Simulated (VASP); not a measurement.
# Ti2Al3Ni (P-6m2) in VASP: further runs

Ti2Al3Ni is run at these levels: PBE; tasks: single point.

All numbers are computed with VASP 6.6.1; they aren't measurements. Logs are shortened: lines on timing, memory, paths and dates and some standing lists are left out, and cuts for length are marked.

## (1) The cell of the first run

It takes space group P-6m2 (No. 187, hexagonal). The conventional cell has a = 4.322 Å, b = 4.322 Å, c = 7.347 Å, α = 90.00°, β = 90.00°, γ = 120.00°. Ti (site symmetry 3m) has 1 Ti at 2.34 Å and 6 Al at 2.76 to 2.79 Å and 3 Ni at 2.76 Å within 3.1 Å. Within 3.2 Å of Al (site symmetry 3m) lie 1 Ni at 2.42 Å and 1 Al at 2.52 Å and 3 Ti at 2.79 Å. Al (site symmetry -6m2) has 3 Ni at 2.50 Å and 6 Ti at 2.76 Å within 3.3 Å. Within 3.2 Å of Ni (site symmetry -6m2) lie 5 Al at 2.42 to 2.50 Å and 6 Ti at 2.76 Å.

The cell was generated, and may not be a known phase.

## (2) Single point, PBE

INCAR reads:

```
SYSTEM = Ti2Al3Ni
ALGO = Normal ; EDIFF = 1E-6
ENCUT = 600 ; GGA = PE
GGA_COMPAT = .False. ; ISIF = 2
ISMEAR = 0 ; LASPH = .True.
LCHARG = .False. ; LREAL = .False.
LWAVE = .False. ; NBANDS = 30
NELM = 120 ; PREC = Accurate
SIGMA = 0.1
```

KPOINTS reads:

```
k-points
0
Gamma
  12 12 6
  0 0 0
```

POSCAR reads:

```
Ti2Al3Ni
1.0
    4.3217857793      0.0000000000      0.0000000000
   -2.1608928897      3.7427762746      0.0000000000
    0.0000000000      0.0000000000      7.3467385979
Ti Al Ni
2 3 1
Direct
    0.6666666667      0.3333333333      0.6592669439
    0.6666666667      0.3333333333      0.3407330561
    0.0000000000      0.0000000000      0.8288213186
    0.0000000000      0.0000000000      0.1711786814
    0.3333333333      0.6666666667      0.5000000000
    0.0000000000      0.0000000000      0.5000000000
```

Potentials or basis: VASP PAW PBE potentials, release 64 (Ti_sv, Al, Ni).

Command:

```console
$ cat potpaw_PBE.64/Ti_sv/POTCAR potpaw_PBE.64/Al/POTCAR potpaw_PBE.64/Ni/POTCAR > POTCAR
$ mpirun -np 1 vasp_std > vasp.out
```

OUTCAR:

```text
SYSTEM = Ti2Al3Ni
   EDIFF = 1E-6
   ENCUT = 600
   GGA = PE
   ISIF = 2
   ISMEAR = 0
   LASPH = .True.
   LREAL = .False.
   NELM = 120
   PREC = Accurate

 ion  position               nearest neighbor table
   1  0.667  0.333  0.659-   2 2.34   5 2.76   5 2.76   6 2.76   6 2.76   6 2.76   5 2.76   3 2.79
                             3 2.79   3 2.79
   2  0.667  0.333  0.341-   1 2.34   5 2.76   5 2.76   6 2.76   6 2.76   6 2.76   5 2.76   4 2.79
                             4 2.79   4 2.79
   3  0.000  0.000  0.829-   6 2.42   4 2.52   1 2.79   1 2.79   1 2.79
   4  0.000  0.000  0.171-   6 2.42   3 2.52   2 2.79   2 2.79   2 2.79
   5  0.333  0.667  0.500-   6 2.50   6 2.50   6 2.50   1 2.76   2 2.76   1 2.76   2 2.76   1 2.76
                             2 2.76
   6  0.000  0.000  0.500-   3 2.42   4 2.42   5 2.50   5 2.50   5 2.50   1 2.76   2 2.76   2 2.76
                             1 2.76   2 2.76   1 2.76

  LATTYP: Found a hexagonal cell.
 ALAT       =     4.3217857793
 C/A-ratio  =     1.6999312259

  Lattice vectors:

 A1 = (   4.3217857793,   0.0000000000,   0.0000000000)
 A2 = (  -2.1608928897,   3.7427762746,   0.0000000000)
 A3 = (   0.0000000000,   0.0000000000,   7.3467385979)

Analysis of symmetry for initial positions (statically):
=====================================================================
 Subroutine PRICEL returns:
 Original cell was already a primitive cell.

 Routine SETGRP: Setting up the symmetry group for a
 hexagonal supercell.

 Subroutine GETGRP returns: Found 12 space group operations
 (whereof 12 operations were pure point group operations)
 out of a pool of 24 trial point group operations.

The static configuration has the point symmetry D_3h.

Analysis of symmetry for dynamics (positions and initial velocities):
=====================================================================
 Subroutine PRICEL returns:
 Original cell was already a primitive cell.

 Routine SETGRP: Setting up the symmetry group for a
 hexagonal supercell.

 Subroutine GETGRP returns: Found 12 space group operations
 (whereof 12 operations were pure point group operations)
 out of a pool of 24 trial point group operations.

The dynamic configuration has the point symmetry D_3h.

 Subroutine INISYM returns: Found 12 space group operations
 (whereof 12 operations are pure point group operations),
 and found     1 'primitive' translations

----------------------------------------------------------------------------------------

                                     Primitive cell

  volume of cell :     118.8370

  direct lattice vectors                    reciprocal lattice vectors
     4.321785779  0.000000000  0.000000000     0.231385832  0.133590673  0.000000000
    -2.160892890  3.742776275  0.000000000     0.000000000  0.267181345  0.000000000
     0.000000000  0.000000000  7.346738598     0.000000000  0.000000000  0.136114820

  length of vectors
     4.321785779  4.321785779  7.346738598     0.267181345  0.267181345  0.136114820

  position of ions in fractional coordinates (direct lattice)
     0.666666667  0.333333333  0.659266944
     0.666666667  0.333333333  0.340733056
     0.000000000  0.000000000  0.828821319
     0.000000000  0.000000000  0.171178681
     0.333333333  0.666666667  0.500000000
     0.000000000  0.000000000  0.500000000

  ion indices of the primitive-cell ions
   primitive index   ion index
                 1           1
                 2           2
                 3           3
                 4           4
                 5           5
                 6           6

----------------------------------------------------------------------------------------

 KPOINTS: k-points

Automatic generation of k-mesh.
 Grid dimensions read from file:
 generate k-points for:   12   12    6

 Generating k-lattice:

  Cartesian coordinates                     Fractional coordinates (reciprocal lattice)
     0.019282153  0.011132556  0.000000000     0.083333333  0.000000000  0.000000000
     0.000000000  0.022265112  0.000000000     0.000000000  0.083333333  0.000000000
     0.000000000  0.000000000  0.022685803     0.000000000  0.000000000  0.166666667

  Length of vectors
     0.022265112  0.022265112  0.022685803

  Shift w.r.t. Gamma in fractional coordinates (k-lattice)
     0.000000000  0.000000000  0.000000000

 Subroutine IBZKPT returns following result:
 ===========================================

 Found     76 irreducible k-points:

 Following reciprocal coordinates:
            Coordinates               Weight
  0.000000  0.000000  0.000000      1.000000
  0.083333  0.000000  0.000000      6.000000
  0.166667  0.000000  0.000000      6.000000
  0.250000  0.000000  0.000000      6.000000
  0.333333  0.000000  0.000000      6.000000
  0.416667  0.000000  0.000000      6.000000
[... 16 lines left out ...]
  0.250000  0.000000  0.166667     12.000000
  0.333333  0.000000  0.166667     12.000000
 [... further k-points ...]
   k-points           NKPTS =     76   k-points in BZ     NKDIM =     76   number of bands    NBANDS=     30
   number of dos      NEDOS =    301   number of ions     NIONS =      6
   total plane-waves  NPLWV =  77760
   dimension x,y,z NGX =    36 NGY =   36 NGZ =   60
   dimension x,y,z NGXF=    72 NGYF=   72 NGZF=  120
   ions per type =               2   3   1
   NGX,Y,Z   is equivalent  to a cutoff of  13.85, 13.85, 13.58 a.u.
   NGXF,Y,Z  is equivalent  to a cutoff of  27.70, 27.70, 27.15 a.u.
 SYSTEM =  Ti2Al3Ni
   PREC   = accura    normal or accurate (medium, high low for compatibility)
   ISTART =      0    job   : 0-new  1-cont  2-samecut
   ICHARG =      2    charge: 1-file 2-atom 10-const
   ISPIN  =      1    spin polarized calculation?
   LNONCOLLINEAR =      F non collinear calculations
   LSORBIT =      F    spin-orbit coupling
   LASPH  =      T    aspherical Exc in radial PAW
   ENCUT  =  600.0 eV  44.10 Ry    6.64 a.u.   8.63  8.63 14.67*2*pi/ulx,y,z
   NELM   =    120;   NELMIN=  2; NELMDL= -5     # of ELM steps
   EDIFF  = 0.1E-05   stopping-criterion for ELM
   LREAL  =      F    real-space projection
   EDIFFG = 0.1E-04   stopping-criterion for IOM
   NSW    =      0    number of steps for IOM
   IBRION =     -1    ionic relax: 0-MD 1-quasi-New 2-CG
   NFREE  =      0    steps in history (QN), initial steepest desc. (CG)
   ISIF   =      2    stress and relaxation
   ISYM   =      2    0-nonsym 1-usesym 2-fastsym
   POTIM  = 0.5000    time-step for ionic-motion
   TEBEG  =    0.0;   TEEND  =   0.0 temperature during run
   PSTRESS=    0.0 pullay stress
   NELECT =      43.0000    total number of electrons
   NUPDOWN=      -1.0000    fix difference up-down
   EMIN   =  10.00;   EMAX   =-10.00  energy-range for DOS
   EFERMI =   0.00;   METHOD = LEGACY
   ISMEAR =     0;   SIGMA  =   0.10  broadening in eV -4-tet -1-fermi 0-gaus
   EFERMI_NEDOS =   21; number of points for ismear=-14 and -15
   IALGO  =     38    algorithm
   IMIX   =      4    mixing-type and parameters
     AMIX     =   0.40;   BMIX     =  1.00
     AMIX_MAG =   1.60;   BMIX_MAG =  1.00
  volume/ion in A,a.u.               =      19.81       133.66
  Fermi-wavevector in a.u.,A,eV,Ry     =   1.166578  2.204513 18.516224  1.360904
  Thomas-Fermi vector in A             =   2.303089
   LORBIT       =      0    0 simple, 1 ext, 2 COOP (PROOUT), +10 PAW based schemes
   GGA     = PE    functional components
   LHFCALC =     F    Hartree Fock is set to
   AEXX    =    0.0000 exact exchange contribution
   IVDW    =     0    specifies the selected vdW correction
   LEPSILON=     F    determine dielectric tensor
   LRPA    =     F    only Hartree local field effects (RPA)
 non-spin polarized calculation
 Gauss-broadening in eV      SIGMA  =   0.10
  energy-cutoff  :      600.00
  volume of cell :      118.84
 maximum number of plane-waves:      4002
 NGX is ok and might be reduce to    36
   NGX = 17   NGY = 17   NGZ = 29

 number of electron      42.9999994 magnetization

 Free energy of the ion-electron system (eV)
  ---------------------------------------------------
  ext. energy  EPLUGINS =         0.00000000
  ---------------------------------------------------
  free energy    TOTEN  =       -31.40950007 eV

  energy without entropy =      -31.36435246  energy(sigma->0) =      -31.38692626

 E-fermi :   5.6835     XC(G=0):  -9.7647

 val. band max:        5.6798291341   @ k =   0.1667   0.0000   0.0000
 cond. band min:       5.6839772113   @ k =   0.3333   0.1667   0.5000
 fundamental gap:      0.0041480772
 Fermi energy:         5.6834710533

 k-point     1 :       0.0000    0.0000    0.0000
  band No.  band energies     occupation
      1     -51.0555      2.00000
      2     -50.8561      2.00000
      3     -27.6870      2.00000
      4     -27.3833      2.00000
      5     -27.3833      2.00000
      6     -27.2360      2.00000
[... 22 lines left out ...]
     29       8.5005      0.00000
     30       8.8812      0.00000

 k-point     2 :       0.0833    0.0000    0.0000
  band No.  band energies     occupation
      1     -51.0555      2.00000
      2     -50.8560      2.00000
      3     -27.6869      2.00000
      4     -27.3840      2.00000
      5     -27.3834      2.00000
      6     -27.2366      2.00000
[... 22 lines left out ...]
     29       8.6306      0.00000
     30       9.0795      0.00000

 k-point     3 :       0.1667    0.0000    0.0000
  band No.  band energies     occupation
      1     -51.0554      2.00000
      2     -50.8560      2.00000
      3     -27.6865      2.00000
      4     -27.3860      2.00000
      5     -27.3838      2.00000
      6     -27.2380      2.00000
[... 22 lines left out ...]
     29       8.3539      0.00000
     30       9.4489      0.00000

 k-point     4 :       0.2500    0.0000    0.0000
  band No.  band energies     occupation
      1     -51.0553      2.00000
      2     -50.8559      2.00000
      3     -27.6861      2.00000
      4     -27.3888      2.00000
      5     -27.3844      2.00000
      6     -27.2399      2.00000
[... 22 lines left out ...]
     29       7.7495      0.00000
     30       9.2857      0.00000

 k-point     5 :       0.3333    0.0000    0.0000
  band No.  band energies     occupation
      1     -51.0551      2.00000
      2     -50.8558      2.00000
      3     -27.6856      2.00000
      4     -27.3915      2.00000
      5     -27.3850      2.00000
      6     -27.2418      2.00000
[... 22 lines left out ...]
     29       7.4466      0.00000
     30       8.7171      0.00000
[... 526 lines left out ...]
     29       8.7623      0.00000
     30       9.0947      0.00000

 k-point    22 :       0.1667    0.0000    0.1667
  band No.  band energies     occupation
      1     -51.0554      2.00000
      2     -50.8560      2.00000
      3     -27.6865      2.00000
      4     -27.3860      2.00000
      5     -27.3838      2.00000
      6     -27.2380      2.00000
[... 22 lines left out ...]
     29       8.4024      0.00000
     30       9.4703      0.00000

 k-point    23 :       0.2500    0.0000    0.1667
  band No.  band energies     occupation
      1     -51.0553      2.00000
      2     -50.8559      2.00000
      3     -27.6860      2.00000
      4     -27.3888      2.00000
      5     -27.3844      2.00000
      6     -27.2399      2.00000
[... 22 lines left out ...]
     29       7.8464      0.00000
     30       9.2460      0.00000

 k-point    24 :       0.3333    0.0000    0.1667
  band No.  band energies     occupation
      1     -51.0551      2.00000
      2     -50.8558      2.00000
      3     -27.6856      2.00000
      4     -27.3915      2.00000
      5     -27.3850      2.00000
      6     -27.2418      2.00000
[... 22 lines left out ...]
     29       7.5237      0.00000
     30       8.7113      0.00000

 [... further k-points ...]

------------------------ aborting loop because EDIFF is reached ----------------------------------------

  FORCE on cell =-STRESS in cart. coord.  units (eV):
  Direction    XX          YY          ZZ          XY          YZ          ZX
  --------------------------------------------------------------------------------------
  -------------------------------------------------------------------------------------
  Total       -0.0564325     -0.0564325      0.0788221      0.0000000     -0.0000000      0.0000000
  in kB       -0.7608315     -0.7608315      1.0626905      0.0000000     -0.0000000      0.0000000
  external PRESSURE =      -0.1529908 kB  Pullay stress =       0.0000000 kB

 VOLUME and BASIS-vectors are now :
 -----------------------------------------------------------------------------
  energy-cutoff  :      600.00
  volume of cell :      118.84
      direct lattice vectors                 reciprocal lattice vectors
     4.321785779  0.000000000  0.000000000     0.231385832  0.133590673  0.000000000
    -2.160892890  3.742776275  0.000000000     0.000000000  0.267181345  0.000000000
     0.000000000  0.000000000  7.346738598     0.000000000  0.000000000  0.136114820

 POSITION                                       TOTAL-FORCE (eV/Angst)
 -----------------------------------------------------------------------------------
      2.16089      1.24759      4.84346        -0.000000     -0.000000      0.034222
      2.16089      1.24759      2.50328        -0.000000      0.000000     -0.034222
      0.00000      0.00000      6.08913         0.000000     -0.000000      0.002176
      0.00000      0.00000      1.25761         0.000000      0.000000     -0.002176
     -0.00000      2.49518      3.67337         0.000000      0.000000      0.000000
      0.00000      0.00000      3.67337         0.000000      0.000000      0.000000
 -----------------------------------------------------------------------------------
    total drift:                               -0.000001      0.000001      0.000000

  FREE ENERGIE OF THE ION-ELECTRON SYSTEM (eV)
  ---------------------------------------------------
  free  energy   TOTEN  =       -31.4095000686 eV

  energy  without entropy=      -31.3643524557  energy(sigma->0) =      -31.38692626
```

Wall time 12 min (1 thread of Oxide Virtual Turin-like, shared host); peak memory 0.45 GiB.

What came out:

- Free energy: -31.4095 eV
- Pressure: 0.0 GPa
- Largest force: 0.034 eV/Å
- Band gap on the k mesh: zero (an odd number of electrons rules out a gap without spin polarisation)

Forces in eV/Å, atoms in the order of the input:
```
Ti   0.000  0.000  0.034
Ti   0.000  0.000 -0.034
Al   0.000  0.000  0.002
Al   0.000  0.000 -0.002
Al   0.000  0.000  0.000
Ni   0.000  0.000  0.000
```

Stress tensor (GPa, compression positive):
```
-0.08  0.00  0.00
 0.00 -0.08  0.00
 0.00  0.00  0.11
```

Levels at points of the mesh, in eV from the Fermi level:
| k point | band 18 | band 19 | band 20 | band 21 | band 22 | band 23 | band 24 | band 25 | band 26 | band 27 |
| --- | --- | --- | --- | --- | --- | --- | --- | --- | --- | --- |
| (0.00, 0.00, 0.00) | -1.47 | -0.10 | -0.10 | -0.01 | 0.73 | 0.73 | 1.01 | 1.98 | 1.98 | 2.69 |
| (0.50, 0.00, 0.00) | -1.80 | -1.34 | -0.77 | -0.25 | -0.11 | 0.61 | 0.94 | 1.01 | 1.05 | 1.16 |
| (0.00, 0.00, 0.50) | -1.43 | -0.86 | -0.02 | -0.02 | 0.10 | 0.52 | 0.52 | 1.75 | 1.75 | 2.95 |
| (0.50, 0.00, 0.50) | -1.52 | -1.04 | -0.96 | -0.12 | 0.18 | 0.32 | 0.37 | 0.64 | 1.13 | 1.36 |

[end of part 1 of 2]

The gap in the log of VASP goes by the Fermi energy; the results here count the filled bands.